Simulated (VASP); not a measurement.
These are LDA (Ceperley-Alder, Perdew-Zunger), VASP's LDA PAW potentials (set 64) (plane waves; VASP 6.6.1) values and carry that method's errors.

The input files of a VASP run:

### POSCAR
```
Ta
1
   -1.6407204926     1.6407204926     1.6407204926
    1.6407204926    -1.6407204926     1.6407204926
    1.6407204926     1.6407204926    -1.6407204926
Ta
1
Direct
  0.0000000000   0.0000000000   0.0000000000
```

KPOINTS:
```
Automatic mesh
0
Gamma
14 14 14
0 0 0
```

**INCAR**
```
# general
SYSTEM  = Ta
PREC    = Accurate
ENCUT   = 400
LREAL   = .FALSE.
LASPH   = .TRUE.

# electronic loop
EDIFF   = 1E-8
NELM    = 100
ALGO    = Normal
LMAXMIX = 6

# smearing
ISMEAR  = 1
SIGMA   = 0.1

# ions
IBRION  = 1
NSW     = 30
ISIF    = 2
EDIFFG  = -0.001

# output
LWAVE   = .FALSE.
LCHARG  = .FALSE.
```

POTCAR, in this order: Ta_pv (LDA.64 set). Program: vasp_std.

Q: What will the output report for the number of irreducible k-points (NKPTS), largest plane-wave count, number of space-group operations, FFT grid (NGX, NGY, NGZ)?

A: 
The number of irreducible k-points (NKPTS) is 104 and the largest plane-wave count is 333. The number of space-group operations comes out as 48 and the FFT grid (NGX, NGY, NGZ) is 20 × 20 × 20.

The compound is Ta in the bcc structure. This cell is one point of a volume scan, at 1.02 of the reference volume. The start is the result of an earlier pass.
